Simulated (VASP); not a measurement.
Input:

```xyz
8
Lattice="3.8922 0.0000 0.0000 0.0000 3.8922 0.0000 0.0000 0.0000 26.0210" Properties=species:S:1:pos:R:3 pbc="T T T"
Li     0.0000     1.9461     9.0685
Li     1.9461     0.0000    11.4831
Li     0.0000     1.9461    14.5379
Li     1.9461     0.0000    16.9525
Br     0.0000     1.9461    11.6455
Br     1.9461     0.0000     8.8013
Br     0.0000     1.9461    17.2197
Br     1.9461     0.0000    14.3755
```

All values below come from PBE GGA, VASP's PBE PAW potentials (set 64) (plane waves; VASP). Settings: PREC = Normal, 450 eV cut-off, 5×5×1 Γ-centred mesh, Gaussian smearing of 0.050 eV, potentials Li_sv Br.

Question: Estimate the energy per atom (σ→0).

Answer: 
| Property | Value |
|---|---|
| energy per atom (σ→0) | -3.305 eV/atom |

The cell is a thin slab with vacuum, built from LiBr (rock salt): (100) face.
